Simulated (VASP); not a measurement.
Consider the following.

```xyz
3
Lattice="1.8432 -3.1924 0.0000 1.8432 3.1924 0.0000 0.0000 0.0000 6.3408" Properties=species:S:1:pos:R:3 pbc="T T T"
Zr     3.6863     0.0000     0.0000
S      1.8432     1.0642     1.4481
S      1.8432    -1.0642     4.8927
```

All values below come from PBE GGA, VASP's PBE PAW potentials (set 64) (plane waves; VASP 6.6.1). Run with 480 eV cut-off, 10×10×6 Γ-centred mesh, Gaussian smearing of 0.050 eV, potentials Zr_sv S.

Without a dispersion term in the relaxation, distances and binding between the weakly bound layers, chains or molecules are unreliable, and so is what depends on them.

Each row applies one change to this cell, which was relaxed at other settings and keeps the small stress of the first row; at a fixed cut-off the stress holds a Pulay part, so it need not integrate to ΔE exactly. Stress is in GPa, positive when the cell is compressed.

```json
[
 {"change": "none", "ΔE (meV/atom)": "0.0", "σxx": "-0.09", "σyy": "-0.09", "σzz": "0.20", "largest shear component, with its sign (GPa)": "0.00", "largest force (eV/Å)": "0.009"},
 {"change": "uniaxial strain of +0.5 % along z with the ions relaxed", "ΔE (meV/atom)": "-0.2", "σxx": "-0.06", "σyy": "-0.06", "σzz": "0.21", "largest shear component, with its sign (GPa)": "0.00", "largest force (eV/Å)": "0.000"},
 {"change": "uniaxial strain of -0.5 % along z with the ions relaxed", "ΔE (meV/atom)": "0.3", "σxx": "-0.06", "σyy": "-0.06", "σzz": "0.27", "largest shear component, with its sign (GPa)": "0.00", "largest force (eV/Å)": "0.004"},
 {"change": "uniaxial strain of +1.0 % along z with the ions relaxed", "ΔE (meV/atom)": "-0.4", "σxx": "-0.08", "σyy": "-0.08", "σzz": "0.16", "largest shear component, with its sign (GPa)": "0.00", "largest force (eV/Å)": "0.003"},
 {"change": "uniaxial strain of -1.0 % along z with the ions relaxed", "ΔE (meV/atom)": "0.5", "σxx": "-0.06", "σyy": "-0.06", "σzz": "0.32", "largest shear component, with its sign (GPa)": "0.00", "largest force (eV/Å)": "0.004"},
 {"change": "uniaxial strain of +1.5 % along z with the ions relaxed", "ΔE (meV/atom)": "-0.6", "σxx": "-0.09", "σyy": "-0.09", "σzz": "0.13", "largest shear component, with its sign (GPa)": "0.00", "largest force (eV/Å)": "0.003"},
 {"change": "uniaxial strain of -1.5 % along z with the ions relaxed", "ΔE (meV/atom)": "0.9", "σxx": "-0.05", "σyy": "-0.05", "σzz": "0.37", "largest shear component, with its sign (GPa)": "0.00", "largest force (eV/Å)": "0.005"},
 {"change": "uniaxial strain of +2.0 % along z with the ions relaxed", "ΔE (meV/atom)": "-0.7", "σxx": "-0.07", "σyy": "-0.07", "σzz": "0.13", "largest shear component, with its sign (GPa)": "0.00", "largest force (eV/Å)": "0.002"},
 {"change": "uniaxial strain of -2.0 % along z with the ions relaxed", "ΔE (meV/atom)": "1.2", "σxx": "-0.04", "σyy": "-0.04", "σzz": "0.43", "largest shear component, with its sign (GPa)": "0.00", "largest force (eV/Å)": "0.005"},
 {"change": "uniaxial strain of +2.5 % along z with the ions relaxed", "ΔE (meV/atom)": "-0.9", "σxx": "-0.07", "σyy": "-0.07", "σzz": "0.11", "largest shear component, with its sign (GPa)": "0.00", "largest force (eV/Å)": "0.004"},
 {"change": "uniaxial strain of -2.5 % along z with the ions relaxed", "ΔE (meV/atom)": "1.7", "σxx": "-0.02", "σyy": "-0.02", "σzz": "0.50", "largest shear component, with its sign (GPa)": "0.00", "largest force (eV/Å)": "0.004"},
 {"change": "uniaxial strain of +3.0 % along z with the ions relaxed", "ΔE (meV/atom)": "-1.0", "σxx": "-0.10", "σyy": "-0.10", "σzz": "0.04", "largest shear component, with its sign (GPa)": "0.00", "largest force (eV/Å)": "0.004"},
 {"change": "uniaxial strain of -3.0 % along z with the ions relaxed", "ΔE (meV/atom)": "(withheld)", "σxx": "(withheld)", "σyy": "(withheld)", "σzz": "(withheld)", "largest shear component, with its sign (GPa)": "(withheld)", "largest force (eV/Å)": "(withheld)"}
]
```

Problem. What belongs in the gaps?

Solution. 
- uniaxial strain of -3.0 % along z with the ions relaxed, ΔE (meV/atom): 2.1
- uniaxial strain of -3.0 % along z with the ions relaxed, σxx: -0.01
- uniaxial strain of -3.0 % along z with the ions relaxed, σyy: -0.01
- uniaxial strain of -3.0 % along z with the ions relaxed, σzz: 0.57
- uniaxial strain of -3.0 % along z with the ions relaxed, largest shear component, with its sign (GPa): 0.00
- uniaxial strain of -3.0 % along z with the ions relaxed, largest force (eV/Å): 0.004

Failed runs are left out, and for metals the shear rows, which the mesh's noise covers.

The compound is ZrS2 in the 1T layered structure.
